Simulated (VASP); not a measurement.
Here is the system:

```
CELL_PARAMETERS angstrom
      1.47623    -2.55690     0.00000
      1.47623     2.55690     0.00000
      0.00000     0.00000     4.54432
ATOMIC_POSITIONS crystal
  Sc 0.33333 0.66667 0.25000
  Sc 0.66667 0.33333 0.75000
```

The numbers are results of PBEsol GGA, VASP's PBE PAW potentials (set 64) (plane waves; VASP), not measurements. Run with 500 eV cut-off, 14×14×8 Γ-centred mesh, first-order Methfessel-Paxton smearing of 0.10 eV, potentials Sc_sv.

Energy and stress use the plane-wave basis of the starting cell.

The ions, cell shape and volume at an external pressure of 45.0 GPa are relaxed. Which structure does the run end with?

```
CELL_PARAMETERS angstrom
      1.42037    -2.46015     0.00000
      1.42037     2.46015     0.00000
      0.00000     0.00000     4.44024
ATOMIC_POSITIONS crystal
  Sc 0.33333 0.66667 0.25000
  Sc 0.66667 0.33333 0.75000
```
Space group P6_3/mmc (194), at a tolerance of 0.03 Å.

How do energy and volume change from the first to the last step?

The energy (σ→0) changes by +379.3 meV/atom and the volume by -9.5 %, in 10 ionic steps.

| step | E(σ→0) (eV) | max force (eV/Å) | pressure (GPa) | volume (Å³) |
|---|---|---|---|---|
| 1 | -12.2241 | 0.000 | 30.00 | 34.31 |
| 2 | -9.9800 | 0.000 | 72.95 | 26.93 |
| 3 | -11.5022 | 0.000 | 44.37 | 31.17 |
| 4 | -11.4708 | 0.000 | 44.99 | 31.06 |
| 5 | -11.4531 | 0.000 | 45.32 | 30.99 |
| 6 | -11.4502 | 0.000 | 45.35 | 30.98 |
| 7 | -11.4447 | 0.000 | 45.40 | 30.96 |
| 8 | -11.4453 | 0.000 | 45.38 | 30.96 |
| 9 | -11.4972 | 0.000 | 44.38 | 31.15 |
| 10 | -11.4654 | 0.000 | 44.99 | 31.03 |

The system is elemental Sc held in the hcp structure, which is hypothetical at this pressure: real scandium has by then changed to an incommensurate host-guest structure. This run relaxes it under an external pressure of 45 GPa. Symmetry was kept, so distortions that lower it aren't found.
